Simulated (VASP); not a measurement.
Input:

```yaml
crystal:
  lattice:
    - [2.73780, 0.00000, 0.00000]
    - [0.00000, 2.73780, 0.00000]
    - [0.00000, 0.00000, 26.73982]
  atoms:
    - { symbol: Ir, position: [0.00000, 0.50000, 0.32199] }
    - { symbol: Ir, position: [0.50000, 0.00000, 0.39066] }
    - { symbol: Ir, position: [0.00000, 0.50000, 0.46348] }
    - { symbol: Ir, position: [0.50000, 0.00000, 0.53652] }
    - { symbol: Ir, position: [0.00000, 0.50000, 0.60934] }
    - { symbol: Ir, position: [0.50000, 0.00000, 0.67801] }
```

All values below come from PBE GGA, VASP's PBE PAW potentials (set 64) (plane waves; VASP). Settings: PREC = Normal, 400 eV cut-off, 10×10×1 Γ-centred mesh, first-order Methfessel-Paxton smearing of 0.10 eV, potentials Ir.

Unless said otherwise, spin-orbit coupling is left out, though it shifts the bands of the heavy elements here.

Q: What does the run give for the energy per atom (σ→0), band gap (on the k-mesh) with the smallest direct gap where there is one?

A: 
The band gap (on the k-mesh) is none (metal, semimetal or under 0.01 eV) and the energy per atom (σ→0) comes out as -8417 meV/atom.

Only differences to runs with the same potentials and settings are physical.

The cell is a thin slab with vacuum, built from Ir (fcc): (100) face.
